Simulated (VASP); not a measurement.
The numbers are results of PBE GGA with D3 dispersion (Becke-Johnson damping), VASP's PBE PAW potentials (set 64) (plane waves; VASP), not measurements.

Gaps are without spin-orbit coupling.

Order these relaxed crystals by band gap, smallest first: SrTe, Fm-3m (225); Cu3N, Pm-3m (221); RbBr, Fm-3m (225); InP, F-43m (216).

Cu3N, Pm-3m (221) (0.14 eV), InP, F-43m (216) (0.63 eV), SrTe, Fm-3m (225) (1.65 eV), RbBr, Fm-3m (225) (4.33 eV)
